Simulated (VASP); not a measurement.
# PbTe in VASP: how settings move the PBE relaxation

Aim: see what changed inputs do to the PBE relaxation of zincblende PbTe. This is a trial cell built on a prototype, not taken from a measured structure, and it needn't be the compound's ground state.

Program: VASP 6.6.1. PAW datasets, plane waves. No spin polarisation and no zero-point or thermal motion; the cell was built from a prototype and may be hypothetical.

### Step 1. The system as given

The symmetry is F-43m (No. 216, cubic); a = 6.511 Å in the conventional setting, 34.50 Å³ an atom. Around Pb lie 4 Te at 2.82 Å; around Te lie 4 Pb at 2.82 Å.

The structure in full:

```xyz
2
Lattice="0.0000 3.2554 3.2554 3.2554 0.0000 3.2554 3.2554 3.2554 0.0000" Properties=species:S:1:pos:R:3 pbc="T T T"
Pb    0.0000    0.0000    0.0000
Te    1.6277    1.6277    1.6277
```

The PBE run on sound settings gave: energy (σ→0) -7.1464 eV, final volume 49.314 Å³/atom.

### Step 2. Altered input 1

INCAR reads:

```
SIGMA = 0.020000
EDIFF = 1.00e-07
EDIFFG = -5.00e-03
GGA = PE
PREC = Accurate
IBRION = 2
ISIF = 3
ISMEAR = -1
NBANDS = 17
NELM = 120
NSW = 40
LASPH = .TRUE.
LCHARG = .FALSE.
LWAVE = .FALSE.
LREAL = .FALSE.
ENCUT = 500
ISYM = 0
```

KPOINTS reads:

```
KPOINTS created by Atomic Simulation Environment
0
Monkhorst-Pack
4 4 4
0 0 0
```

POSCAR reads:

```
Pb Te
 1.0000000000000000
     0.0000000000000000    3.2554472279000000    3.2554472279000000
     3.2554472279000000    0.0000000000000000    3.2554472279000000
     3.2554472279000000    3.2554472279000000    0.0000000000000000
 Pb  Te
   1   1
Cartesian
  0.0000000000000000  0.0000000000000000  0.0000000000000000
  1.6277236139500000  1.6277236139500000  1.6277236139500000
```

Potentials: the recommended PBE PAW datasets, 20 valence electrons in the neutral cell.

Launch:

```console
$ mpirun -np 1 vasp_std
```

Printed to the terminal (iteration lines stand in OSZICAR):

```text
POSCAR found type information on POSCAR PbTe
 POSCAR found :  2 types and       2 ions
 LDA part: xc-table for (Slater+PW92), standard interpolation
 POSCAR, INCAR and KPOINTS ok, starting setup
 FFT: planning ... GRIDC
 FFT: planning ... GRID_SOFT
 FFT: planning ... GRID
 WAVECAR not read
 entering main loop
 curvature:   0.00 expect dE= 0.000E+00 dE for cont linesearch  0.000E+00
 search vector abs. value=  0.445E+01
 bond charge predicted
 trial-energy change:   -1.057168  1 .order   -1.618530   -4.448228    1.211167
 bond charge predicted
 curvature:  -0.24 expect dE=-0.228E-03 dE for cont linesearch -0.228E-03
 ZBRENT: interpolating
 opt :   0.6687  next Energy=    -7.144012 (dE=-0.124E+01)
 bond charge predicted
 curvature:  -0.61 expect dE=-0.261E-04 dE for cont linesearch -0.261E-04
 ZBRENT: accuracy reached
 search vector abs. value=  0.430E-04
 bond charge predicted
 reached required accuracy - stopping structural energy minimisation
```

OSZICAR:

```text
N       E                     dE             d eps       ncg     rms          rms(c)
DAV:   1     0.156912605855E+03    0.15691E+03   -0.89860E+03  4352   0.110E+03
DAV:   2     0.498145683391E+01   -0.15193E+03   -0.14740E+03  4651   0.292E+02
DAV:   3    -0.571138379412E+01   -0.10693E+02   -0.10590E+02  5794   0.856E+01
DAV:   4    -0.600882514433E+01   -0.29744E+00   -0.29731E+00  5356   0.166E+01
DAV:   5    -0.602236672015E+01   -0.13542E-01   -0.13541E-01  6106   0.321E+00    0.819E+00
DAV:   6    -0.591386025164E+01    0.10851E+00   -0.17738E-01  5849   0.290E+00    0.508E+00
DAV:   7    -0.590096448023E+01    0.12896E-01   -0.12561E-01  4958   0.164E+00    0.772E-01
DAV:   8    -0.590007004544E+01    0.89443E-03   -0.16671E-02  4949   0.977E-01    0.387E-01
DAV:   9    -0.590058547057E+01   -0.51543E-03   -0.11700E-03  4868   0.248E-01    0.547E-02
DAV:  10    -0.590062005507E+01   -0.34585E-04   -0.65227E-05  5912   0.589E-02    0.292E-02
DAV:  11    -0.590067170310E+01   -0.51648E-04   -0.10723E-04  4480   0.723E-02    0.155E-02
DAV:  12    -0.590067131850E+01    0.38460E-06   -0.20628E-06  6260   0.193E-02    0.882E-03
DAV:  13    -0.590067119178E+01    0.12672E-06   -0.73486E-07  4558   0.101E-02    0.476E-03
DAV:  14    -0.590067151303E+01   -0.32125E-06   -0.93364E-08  4501   0.461E-03    0.112E-03
DAV:  15    -0.590067168831E+01   -0.17529E-06   -0.58115E-08  3441   0.212E-03    0.580E-04
DAV:  16    -0.590067169204E+01   -0.37257E-08   -0.84819E-09  2210   0.109E-03
   1 F= -.59006717E+01 E0= -.59006711E+01  d E =-.590067E+01
       N       E                     dE             d eps       ncg     rms          rms(c)
DAV:   1    -0.430157077877E+02   -0.37115E+02   -0.18533E+03  5540   0.886E+02    0.304E+01
DAV:   2    -0.161176516743E+02    0.26898E+02   -0.11640E+02  4592   0.124E+02    0.144E+01
DAV:   3    -0.713741352615E+01    0.89802E+01   -0.37065E+01  5496   0.706E+01    0.366E+00
DAV:   4    -0.704945135971E+01    0.87962E-01   -0.98577E-01  5564   0.101E+01    0.184E+00
DAV:   5    -0.695192042256E+01    0.97531E-01   -0.22261E-01  5504   0.358E+00    0.394E-01
DAV:   6    -0.695424947814E+01   -0.23291E-02   -0.10489E-02  4948   0.659E-01    0.252E-01
DAV:   7    -0.695766243834E+01   -0.34130E-02   -0.64350E-03  4364   0.813E-01    0.903E-02
DAV:   8    -0.695772216449E+01   -0.59726E-04   -0.17970E-04  6016   0.172E-01    0.465E-02
DAV:   9    -0.695783238384E+01   -0.11022E-03   -0.11017E-04  4376   0.655E-02    0.318E-02
DAV:  10    -0.695784011517E+01   -0.77313E-05   -0.20034E-05  4892   0.386E-02    0.119E-02
DAV:  11    -0.695783928181E+01    0.83336E-06   -0.53167E-06  4513   0.220E-02    0.227E-03
DAV:  12    -0.695783984313E+01   -0.56131E-06   -0.67282E-07  4767   0.582E-03    0.642E-04
DAV:  13    -0.695783990720E+01   -0.64078E-07   -0.34329E-08  4511   0.176E-03
   2 F= -.69578399E+01 E0= -.69578399E+01  d E =-.105717E+01
       N       E                     dE             d eps       ncg     rms          rms(c)
DAV:   1    -0.130315863643E+02   -0.60737E+01   -0.14861E+02  5576   0.145E+02    0.134E+01
DAV:   2    -0.780656956942E+01    0.52250E+01   -0.11496E+01  5528   0.611E+01    0.442E+00
DAV:   3    -0.713109269423E+01    0.67548E+00   -0.29990E+00  5564   0.221E+01    0.931E-01
DAV:   4    -0.713868985793E+01   -0.75972E-02   -0.71480E-02  5436   0.173E+00    0.785E-01
DAV:   5    -0.714214428267E+01   -0.34544E-02   -0.48235E-03  5604   0.486E-01    0.354E-01
DAV:   6    -0.714331732131E+01   -0.11730E-02   -0.34539E-03  5440   0.425E-01    0.716E-02
DAV:   7    -0.714338717417E+01   -0.69853E-04   -0.27820E-04  4848   0.137E-01    0.301E-02
DAV:   8    -0.714341284494E+01   -0.25671E-04   -0.33617E-05  4492   0.330E-02    0.161E-02
DAV:   9    -0.714342017708E+01   -0.73321E-05   -0.86515E-06  5112   0.207E-02    0.303E-03
DAV:  10    -0.714342287974E+01   -0.27027E-05   -0.28819E-06  4508   0.907E-03    0.442E-03
DAV:  11    -0.714342317421E+01   -0.29446E-06   -0.71561E-08  5309   0.150E-03    0.128E-03
DAV:  12    -0.714342329607E+01   -0.12187E-06   -0.39750E-08  3380   0.101E-03    0.988E-04
DAV:  13    -0.714342326521E+01    0.30865E-07   -0.23123E-09  2209   0.367E-04
   3 F= -.71434233E+01 E0= -.71434233E+01  d E =-.124275E+01
       N       E                     dE             d eps       ncg     rms          rms(c)
DAV:   1    -0.715905084169E+01   -0.15628E-01   -0.46554E-01  5564   0.101E+01    0.650E-01
DAV:   2    -0.714614499536E+01    0.12906E-01   -0.24843E-02  5504   0.233E+00    0.241E-01
DAV:   3    -0.714383571535E+01    0.23093E-02   -0.94845E-03  5588   0.131E+00    0.452E-02
DAV:   4    -0.714383675571E+01   -0.10404E-05   -0.17091E-04  4400   0.102E-01    0.374E-02
DAV:   5    -0.714382884814E+01    0.79076E-05   -0.59991E-05  4608   0.640E-02    0.810E-03
DAV:   6    -0.714382906947E+01   -0.22134E-06   -0.72257E-06  5548   0.390E-02    0.356E-03
DAV:   7    -0.714383017861E+01   -0.11091E-05   -0.63318E-07  4352   0.479E-03    0.619E-04
DAV:   8    -0.714383029724E+01   -0.11863E-06   -0.53147E-08  4040   0.121E-03    0.331E-04
DAV:   9    -0.714383049027E+01   -0.19303E-06   -0.43437E-08  3320   0.150E-03    0.267E-04
DAV:  10    -0.714383044365E+01    0.46614E-07   -0.86681E-09  3532   0.573E-04
   4 F= -.71438304E+01 E0= -.71438304E+01  d E =-.124316E+01
       N       E                     dE             d eps       ncg     rms          rms(c)
DAV:   1    -0.714435617725E+01   -0.52569E-03   -0.15311E-02  5564   0.181E+00    0.119E-01
DAV:   2    -0.714392191514E+01    0.43426E-03   -0.82992E-04  5528   0.428E-01    0.438E-02
DAV:   3    -0.714384733805E+01    0.74577E-04   -0.31144E-04  5564   0.238E-01    0.823E-03
DAV:   4    -0.714384906606E+01   -0.17280E-05   -0.57196E-06  4688   0.182E-02    0.691E-03
DAV:   5    -0.714385105662E+01   -0.19906E-05   -0.16765E-06  4664   0.105E-02    0.133E-03
DAV:   6    -0.714385097013E+01    0.86486E-07   -0.17405E-07  4628   0.617E-03
   5 F= -.71438510E+01 E0= -.71438510E+01  d E =-.205265E-04
```

Parts of OUTCAR:

```text
k-points           NKPTS =    128   k-points in BZ     NKDIM =    128   number of bands    NBANDS=     17

   NELECT =      20.0000    total number of electrons

   dimension x,y,z NGX =    36 NGY =   36 NGZ =   36
   dimension x,y,z NGXF=    72 NGYF=   72 NGZF=   72

  energy-cutoff  :      500.00
  volume of cell :       98.47
      direct lattice vectors                 reciprocal lattice vectors
     0.000002587  3.665109803  3.665109805    -0.136421704  0.136421608  0.136421610
     3.665109862  0.000002529  3.665109861     0.136421606 -0.136421702  0.136421606
     3.665109818  3.665109818  0.000002581     0.136421609  0.136421607 -0.136421703

 k-points in reciprocal lattice and weights: KPOINTS created by Atomic Simulation Env
   0.12500000  0.12500000  0.12500000       0.008
   0.12500000  0.00000000  0.00000000       0.008
   0.00000000  0.00000000 -0.12500000       0.008
   0.00000000  0.12500000  0.00000000       0.008
   0.37500000  0.12500000  0.12500000       0.008
   0.12500000  0.37500000  0.12500000       0.008
   0.12500000  0.12500000  0.37500000       0.008
   0.12500000  0.00000000 -0.25000000       0.008
[... 120 more k-points ...]

 E-fermi :   2.8766

 k-point     1 :       0.1250    0.1250    0.1250
  band No.  band energies     occupation
      1     -14.3091      2.00000
      2     -14.3073      2.00000
      3     -14.3073      2.00000
      4     -14.2870      2.00000
      5     -14.2870      2.00000
      6      -8.5705      2.00000
      7      -3.8802      2.00000
      8       1.1203      2.00000
      9       1.1203      2.00000
     10       1.1851      2.00000
     11       4.2436      0.00000
     12       4.3273      0.00000
     13       4.3273      0.00000
     14       7.2836      0.00000
     15       9.2582      0.00000
     16       9.2582      0.00000
     17      10.2212      0.00000

 k-point     2 :       0.1250    0.0000    0.0000
  band No.  band energies     occupation
      1     -14.3091      2.00000
      2     -14.3073      2.00000
      3     -14.3073      2.00000
      4     -14.2870      2.00000
      5     -14.2870      2.00000
      6      -8.5705      2.00000
      7      -3.8802      2.00000
      8       1.1203      2.00000
      9       1.1203      2.00000
     10       1.1851      2.00000
     11       4.2436      0.00000
     12       4.3273      0.00000
     13       4.3273      0.00000
     14       7.2836      0.00000
     15       9.2582      0.00000
     16       9.2582      0.00000
     17      10.2212      0.00000

[... the tables of k-points 3 to 128 left out ...]

  Total        0.0002798      0.0002798      0.0002798      0.0000102      0.0000103      0.0000102
  in kB        0.0045533      0.0045529      0.0045531      0.0001668      0.0001678      0.0001661
  external PRESSURE =       0.0045531 kB  Pullay stress =       0.0000000 kB

 POSITION                                       TOTAL-FORCE (eV/Angst)
 -----------------------------------------------------------------------------------
      7.33022      3.66511      3.66511         0.000002      0.000002      0.000002
      1.83256      1.83256      1.83256        -0.000002     -0.000002     -0.000002
 -----------------------------------------------------------------------------------
    total drift:                                0.000001      0.000001      0.000001

  FREE ENERGIE OF THE ION-ELECTRON SYSTEM (eV)
  ---------------------------------------------------
  free  energy   TOTEN  =        -7.1438509701 eV

  energy  without entropy=       -7.1438509701  energy(sigma->0) =       -7.14385097
```

CONTCAR

```
Pb Te
   1.00000000000000
     0.0000025871919443    3.6651098027357465    3.6651098046605695
     3.6651098618418372    0.0000025285369588    3.6651098611432307
     3.6651098184464903    3.6651098184558717    0.0000025810405584
  Pb              Te
     1     1
Direct
     0.0000000037784466    0.9999999856756902    0.9999999992130804
     0.2499999962215534    0.2500000143243100    0.2500000007869198

  0.00000000E+00  0.00000000E+00  0.00000000E+00
  0.00000000E+00  0.00000000E+00  0.00000000E+00
```

It took 9.3 min on 1 MPI rank of Intel Xeon Platinum 8488C, shared host; peak memory 0.32 GiB.

Step by step:

```csv
step,energy change (meV/atom),largest force (eV/Å),pressure (GPa),volume (Å³/atom)
1,0.0,0.0000,18.20,34.501
2,-528.6,0.0000,-2.95,58.011
3,-621.4,0.0000,0.19,48.870
4,-621.6,0.0000,-0.04,49.315
5,-621.6,0.0000,0.00,49.233
```

Changed: ENCUT = 500, ISYM = 0, mesh 4×4×4, shifted mesh. The run ends normally. Against the reference the energy moves by +1.3 meV/atom; the final volume goes from 49.31 to 49.23 Å³/atom.

(Part 1 of 2 ends here.)
